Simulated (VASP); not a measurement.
# YS (Pm-3m) in VASP: a series of runs, part 2 of 2

VASP 6.6.1. Earlier steps stand in the parts before.

## Step 3: Single point, PBEsol

This run uses another cell than the first one, of 18.66 Å³/atom, 1.043 times its volume.

INCAR reads:

```
SYSTEM = YS
ALGO = Normal
EDIFF = 1E-6
ENCUT = 500
GGA = PS
GGA_COMPAT = .False.
ISIF = 2
ISMEAR = 0
LASPH = .True.
LCHARG = .False.
LREAL = .False.
LWAVE = .False.
NBANDS = 16
NELM = 120
PREC = Accurate
SIGMA = 0.05
```

KPOINTS reads:

```
k-points
0
Gamma
  10 10 10
  0 0 0
```

POSCAR reads:

```
YS
1.0
    3.3418149819      0.0000000000      0.0000000000
    0.0000000000      3.3418149819      0.0000000000
    0.0000000000      0.0000000000      3.3418149819
Y S
1 1
Direct
    0.0000000000      0.0000000000      0.0000000000
    0.5000000000      0.5000000000      0.5000000000
```

Potentials or basis: VASP PAW PBE potentials, release 64 (Y_sv, S).

Command:

```console
$ cat potpaw_PBE.64/Y_sv/POTCAR potpaw_PBE.64/S/POTCAR > POTCAR
$ mpirun -np 1 vasp_std > vasp.out
```

OUTCAR:

```text
SYSTEM = YS
   EDIFF = 1E-6
   ENCUT = 500
   GGA = PS
   ISIF = 2
   ISMEAR = 0
   LASPH = .True.
   LREAL = .False.
   NELM = 120
   PREC = Accurate

 ion  position               nearest neighbor table
   1  0.000  0.000  0.000-   2 2.89   2 2.89   2 2.89   2 2.89   2 2.89   2 2.89   2 2.89   2 2.89

   2  0.500  0.500  0.500-   1 2.89   1 2.89   1 2.89   1 2.89   1 2.89   1 2.89   1 2.89   1 2.89

  LATTYP: Found a simple cubic cell.
 ALAT       =     3.3418149819

  Lattice vectors:

 A1 = (   3.3418149819,   0.0000000000,   0.0000000000)
 A2 = (   0.0000000000,   3.3418149819,   0.0000000000)
 A3 = (   0.0000000000,   0.0000000000,   3.3418149819)

Analysis of symmetry for initial positions (statically):
=====================================================================
 Subroutine PRICEL returns:
 Original cell was already a primitive cell.

 Routine SETGRP: Setting up the symmetry group for a
 simple cubic supercell.

 Subroutine GETGRP returns: Found 48 space group operations
 (whereof 48 operations were pure point group operations)
 out of a pool of 48 trial point group operations.

The static configuration has the point symmetry O_h .

Analysis of symmetry for dynamics (positions and initial velocities):
=====================================================================
 Subroutine PRICEL returns:
 Original cell was already a primitive cell.

 Routine SETGRP: Setting up the symmetry group for a
 simple cubic supercell.

 Subroutine GETGRP returns: Found 48 space group operations
 (whereof 48 operations were pure point group operations)
 out of a pool of 48 trial point group operations.

The dynamic configuration has the point symmetry O_h .

 Subroutine INISYM returns: Found 48 space group operations
 (whereof 48 operations are pure point group operations),
 and found     1 'primitive' translations

----------------------------------------------------------------------------------------
[... 106 lines left out ...]
   EMIN   =  10.00;   EMAX   =-10.00  energy-range for DOS
   EFERMI =   0.00;   METHOD = LEGACY
   ISMEAR =     0;   SIGMA  =   0.05  broadening in eV -4-tet -1-fermi 0-gaus
   EFERMI_NEDOS =   21; number of points for ismear=-14 and -15
   IALGO  =     38    algorithm
   IMIX   =      4    mixing-type and parameters
     AMIX     =   0.40;   BMIX     =  1.00
     AMIX_MAG =   1.60;   BMIX_MAG =  1.00
  volume/ion in A,a.u.               =      18.66       125.93
  Fermi-wavevector in a.u.,A,eV,Ry     =   1.259627  2.380350 21.587833  1.586661
  Thomas-Fermi vector in A             =   2.393178
   LORBIT       =      0    0 simple, 1 ext, 2 COOP (PROOUT), +10 PAW based schemes
   GGA     = PS    functional components
   LHFCALC =     F    Hartree Fock is set to
   AEXX    =    0.0000 exact exchange contribution
   IVDW    =     0    specifies the selected vdW correction
   LEPSILON=     F    determine dielectric tensor
   LRPA    =     F    only Hartree local field effects (RPA)
 non-spin polarized calculation
 Gauss-broadening in eV      SIGMA  =   0.05
  energy-cutoff  :      500.00
  volume of cell :       37.32
 maximum number of plane-waves:       968
   NGX = 13   NGY = 13   NGZ = 13

 number of electron      17.0000004 magnetization

 Free energy of the ion-electron system (eV)
  ---------------------------------------------------
  ext. energy  EPLUGINS =         0.00000000
  ---------------------------------------------------
  free energy    TOTEN  =       -14.76536115 eV

  energy without entropy =      -14.76277888  energy(sigma->0) =      -14.76407001

 E-fermi :   7.2100     XC(G=0): -11.2445

 val. band max:        7.1943245608   @ k =   0.3000   0.3000   0.0000
 cond. band min:       7.2109188058   @ k =   0.5000   0.5000   0.2000
 fundamental gap:      0.0165942450
 Fermi energy:         7.2100045127

 k-point     1 :       0.0000    0.0000    0.0000
  band No.  band energies     occupation
      1     -35.5698      2.00000
      2     -15.3820      2.00000
      3     -15.3820      2.00000
      4     -15.3820      2.00000
      5      -7.7087      2.00000
      6       4.7637      2.00000
[... 433 lines left out ...]
      3     -15.4040      2.00000
      4     -15.3878      2.00000
      5      -6.7409      2.00000
      6       1.4083      2.00000
[... 8 lines left out ...]
     15      14.0729      0.00000
     16      16.5963      0.00000

 [... further k-points ...]
[... 5 lines left out ...]
  --------------------------------------------------------------------------------------
  -------------------------------------------------------------------------------------
  Total        0.3421438      0.3421438      0.3421438      0.0000000      0.0000000     -0.0000000
  in kB       14.6883158     14.6883158     14.6883158      0.0000000      0.0000000     -0.0000000
  external PRESSURE =      14.6883158 kB  Pullay stress =       0.0000000 kB

 VOLUME and BASIS-vectors are now :
 -----------------------------------------------------------------------------
  energy-cutoff  :      500.00
  volume of cell :       37.32
      direct lattice vectors                 reciprocal lattice vectors
     3.341814982  0.000000000  0.000000000     0.299238589  0.000000000  0.000000000
     0.000000000  3.341814982  0.000000000     0.000000000  0.299238589  0.000000000
     0.000000000  0.000000000  3.341814982     0.000000000  0.000000000  0.299238589

 POSITION                                       TOTAL-FORCE (eV/Angst)
 -----------------------------------------------------------------------------------
      0.00000      0.00000      0.00000         0.000000      0.000000      0.000000
      1.67091      1.67091      1.67091         0.000000      0.000000      0.000000
 -----------------------------------------------------------------------------------
    total drift:                                0.000000      0.000000     -0.000000

  FREE ENERGIE OF THE ION-ELECTRON SYSTEM (eV)
  ---------------------------------------------------
  free  energy   TOTEN  =       -14.7653611511 eV

  energy  without entropy=      -14.7627788782  energy(sigma->0) =      -14.76407001
```

OSZICAR:

```text
N       E                     dE             d eps       ncg     rms          rms(c)
DAV:   1     0.553873095879E+02    0.55387E+02   -0.80732E+03  1792   0.973E+02
DAV:   2    -0.125867658846E+02   -0.67974E+02   -0.64291E+02  2432   0.203E+02
DAV:   3    -0.153404420454E+02   -0.27537E+01   -0.27357E+01  2248   0.329E+01
DAV:   4    -0.154025652086E+02   -0.62123E-01   -0.62074E-01  2360   0.499E+00
DAV:   5    -0.154040028894E+02   -0.14377E-02   -0.14376E-02  2224   0.653E-01    0.247E+01
DAV:   6    -0.148167135432E+02    0.58729E+00   -0.67896E-01  2096   0.558E+00    0.181E+01
DAV:   7    -0.147758676247E+02    0.40846E-01   -0.29185E-01  2752   0.360E+00    0.527E+00
DAV:   8    -0.147660010853E+02    0.98665E-02   -0.57889E-02  1968   0.161E+00    0.432E-01
DAV:   9    -0.147655113071E+02    0.48978E-03   -0.47778E-03  2064   0.476E-01    0.198E-01
DAV:  10    -0.147653723488E+02    0.13896E-03   -0.54491E-04  2264   0.194E-01    0.891E-02
DAV:  11    -0.147653630082E+02    0.93407E-05   -0.65939E-05  2008   0.633E-02    0.526E-02
DAV:  12    -0.147653608919E+02    0.21163E-05   -0.57008E-06  2304   0.171E-02    0.260E-02
DAV:  13    -0.147653611511E+02   -0.25922E-06   -0.94180E-07  1176   0.645E-03
   1 F= -.14765361E+02 E0= -.14764070E+02  d E =-.258227E-02
```

Wall time 40 s (1 thread of Intel Xeon 8259CL, shared host); peak memory 0.17 GiB.

Results:

* Free energy: -14.7654 eV
* Pressure: 1.5 GPa

Caveat: the PAW data sets were made with another functional, which shifts forces and pressure a little.

## Step 4: Single point, PBEsol

This run uses another cell than the first one, of 18.95 Å³/atom, 1.059 times its volume.

INCAR reads:

```
SYSTEM = YS
ALGO     = Normal         ! electronic algorithm
EDIFF    = 1E-6           ! SCF threshold, eV
ENCUT    = 500            ! plane-wave cutoff, eV
GGA      = PS             ! functional
GGA_COMPAT= .FALSE.      
ISIF     = 2              ! what is computed and relaxed
ISMEAR   = 0              ! smearing method
LASPH    = .TRUE.         ! aspherical terms in the spheres
LCHARG   = .TRUE.         ! write CHGCAR
LELF     = .TRUE.         ! ELF
LREAL    = .FALSE.        ! projectors in reciprocal space
LVHAR    = .TRUE.       
LWAVE    = .FALSE.        ! write WAVECAR
NBANDS   = 16             ! bands
NELM     = 120            ! most SCF steps
PREC     = Accurate       ! precision mode
SIGMA    = 0.05           ! smearing width, eV
```

KPOINTS reads:

```
k-points
0
G
  10 10 10
  0 0 0
```

POSCAR reads:

```
YS
1.0
    3.3587639728      0.0000000000      0.0000000000
    0.0000000000      3.3587639728      0.0000000000
    0.0000000000      0.0000000000      3.3587639728
Y S
1 1
Direct
    0.0000000000      0.0000000000      0.0000000000
    0.5000000000      0.5000000000      0.5000000000
```

Command:

```console
$ cat potpaw_PBE.64/Y_sv/POTCAR potpaw_PBE.64/S/POTCAR > POTCAR
$ mpirun -np 1 vasp_std > vasp.out
```

Run time: 33 s. Hardware: 1 thread of Intel Xeon 8259CL, shared host; peak memory 0.17 GiB.

It converged, with:

```
Free energy : -14.7681 eV
Pressure    : -0.1 GPa
```

Levels at points of the mesh, in eV from the Fermi level:
```csv
k point,band 7,band 8,band 9,band 10,band 11,band 12
"(0.00, 0.00, 0.00)",-2.46,-2.46,-1.63,-1.63,2.26,3.93
"(0.50, 0.00, 0.00)",-3.20,-3.20,-0.32,4.48,4.54,4.64
"(0.50, 0.50, 0.00)",-5.10,-1.82,-1.24,1.61,1.61,1.63
"(0.50, 0.50, 0.50)",-6.34,-6.34,4.03,4.03,4.03,6.24
```

Caveat: the PAW data sets were made with another functional, which shifts forces and pressure a little.

## Step 5: The runs side by side

| cell | gap on the mesh (eV) | pressure (GPa) |
| --- | --- | --- |
| a = 3.295 Å, 2 atoms | none | 6.5 |
| a = 3.342 Å, 2 atoms | none | 1.5 |
| a = 3.359 Å, 2 atoms | none | -0.1 |

Alike in all rows: task single point; level PBEsol; potentials or basis VASP PAW PBE potentials, release 64 (Y_sv, S); no spin polarisation; k mesh 10 × 10 × 10; cutoff (eV) 500; smearing gaussian 0.05 eV.

Caveats: the PAW data sets were made with another functional, which shifts forces and pressure a little.

Total energies depend on the potentials used, so only differences within one code and one set of settings carry meaning.
